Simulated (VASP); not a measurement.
VASP runs on PtS₂ (1T layered) share one base input (PBE GGA, plane waves, VASP's PBE PAW potentials (set 64)) and change the settings named in each case.

POSCAR:
```
PtS2
1
    1.7700000000    -3.0657300000     0.0000000000
    1.7700000000     3.0657300000     0.0000000000
    0.0000000000     0.0000000000     5.0400000000
Pt S
1 2
Direct
  0.0000000000   0.0000000000   0.0000000000
  0.3333330000   0.6666670000   0.2300000000
  0.6666670000   0.3333330000   0.7700000000
```

KPOINTS:
```
K-points
0
gamma
 7 7 4
```

### INCAR
```
SYSTEM = PtS2
PREC = Accurate
ENCUT = 400
EDIFF = 1E-6
NELM = 100
ALGO = Normal
LREAL = .FALSE.
LASPH = .TRUE.
ISMEAR = 0
SIGMA = 0.05
GGA = PE
LMAXMIX = 6
LWAVE = .FALSE.
LCHARG = .FALSE.
ISIF = 2
```

POTCAR, in this order: Pt S (PBE.64 set). Program: vasp_std.

| change | pressure (GPa) | electronic steps |
|---|---|---|
| base run | 10.11 | 14 |
| NBANDS = 12 | 10.12 | 14 |
| NBANDS = 13 | 10.11 | 14 |
| NBANDS = 19 | 10.11 | 14 |
| NBANDS = 30 | 10.12 | 13 |

The compound is PtS2 in the 1T layered structure. The cell was not relaxed at this level, forces remain on its atoms.
